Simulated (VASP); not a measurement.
All values below come from PBEsol GGA, VASP's PBE PAW potentials (set 64) (plane waves; VASP).

The input files of a VASP run:

File KPOINTS:
```
Automatic mesh
0
Gamma
19 19 19
0 0 0
```

File POSCAR:
```
AgCl
2.7196290
  0.0000000000   0.9999998460   0.9999998460
  0.9999998460   0.0000000000   0.9999998460
  0.9999998460   0.9999998460   0.0000000000
Ag Cl
1 1
direct
  1.0000000000   1.0000000000   0.0000000000
  0.5000000000   0.5000000000   0.5000000000
```

**INCAR**
```
LOPTICS = .True.
LCHARG = .False.
LREAL = .False.   # projection in real space or not
NBANDS = 39
NELM = 100   # most electronic steps
SYSTEM = AgCl
LMAXMIX = 4   # l cut-off of mixed one-centre charges
NEDOS = 1001
GGA = PS
LASPH = .True.
EDIFF = 1E-7
SIGMA = 0.01
PREC = Accurate
ISMEAR = 0   # Gaussian
ENCUT = 400
ALGO = Normal
CSHIFT = 0.1
LWAVE = .False.
```

POTCAR, in this order: Ag Cl (PBE.64 set). Program: vasp_std.

The run wrote:

### OSZICAR
```
       N       E                     dE             d eps       ncg     rms          rms(c)
DAV:   1     0.113707694745E+03    0.11371E+03   -0.56029E+03 17256   0.336E+02
DAV:   2    -0.693789083490E+00   -0.11440E+03   -0.97306E+02 20691   0.121E+02
DAV:   3    -0.620203785048E+01   -0.55082E+01   -0.54500E+01 21333   0.273E+01
DAV:   4    -0.622086993086E+01   -0.18832E-01   -0.18829E-01 20689   0.165E+00
DAV:   5    -0.622095991071E+01   -0.89980E-04   -0.89977E-04 20873   0.112E-01    0.786E+00
DAV:   6    -0.606937139878E+01    0.15159E+00   -0.41656E-02 21040   0.291E+00    0.498E+00
DAV:   7    -0.606292678402E+01    0.64446E-02   -0.11556E-02 20690   0.440E-01    0.229E+00
DAV:   8    -0.606184718609E+01    0.10796E-02   -0.23554E-03 20990   0.209E-01    0.114E-01
DAV:   9    -0.606181690848E+01    0.30278E-04   -0.97589E-05 20558   0.583E-02    0.418E-02
DAV:  10    -0.606183266951E+01   -0.15761E-04   -0.16059E-05 20601   0.249E-02    0.326E-02
DAV:  11    -0.606183203525E+01    0.63425E-06   -0.11542E-06 20478   0.934E-03    0.279E-03
DAV:  12    -0.606183204256E+01   -0.73076E-08   -0.22012E-07 21427   0.164E-03
   1 F= -.60618320E+01 E0= -.60618320E+01  d E =-.952064E-28
 imaginary and real dielectric function
```

**OUTCAR**
```
------------------------ aborting loop because EDIFF is reached ----------------------------------------
  FORCE on cell =-STRESS in cart. coord.  units (eV):
  Direction    XX          YY          ZZ          XY          YZ          ZX
  --------------------------------------------------------------------------------------
  Total       -0.0003944     -0.0003944     -0.0003944      0.0000000     -0.0000000      0.0000000
  in kB       -0.0157083     -0.0157083     -0.0157083      0.0000000     -0.0000000      0.0000000
  external PRESSURE =      -0.0157083 kB  Pullay stress =       0.0000000 kB
  volume of cell :       40.23
      direct lattice vectors                 reciprocal lattice vectors
     0.000000000  2.719628581  2.719628581    -0.183848634  0.183848634  0.183848634
     2.719628581  0.000000000  2.719628581     0.183848634 -0.183848634  0.183848634
     2.719628581  2.719628581  0.000000000     0.183848634  0.183848634 -0.183848634
  FREE ENERGIE OF THE ION-ELECTRON SYSTEM (eV)
  ---------------------------------------------------
  free  energy   TOTEN  =        -6.0618320426 eV

  energy  without entropy=       -6.0618320426  energy(sigma->0) =       -6.06183204

 plasma frequency squared (from intraband transitions) (eV^2)
  --------------------------------------------------------------------------------------
       0.000      -0.000       0.000
      -0.000       0.000       0.000
       0.000       0.000       0.000

 plasma frequency squared (from interband transitions, int dw w eps(2)(w)) (eV^2)
  --------------------------------------------------------------------------------------
     486.343       0.000       0.000      -0.000      -0.000      -0.000
       0.000       0.000     486.343       0.000       0.000       0.000
      -0.000       0.000       0.000      -0.000     486.343       0.000
```
(Selected blocks of OUTCAR.)

The compound is AgCl in the rock salt structure. It was relaxed first, which changed the volume by -6 %.
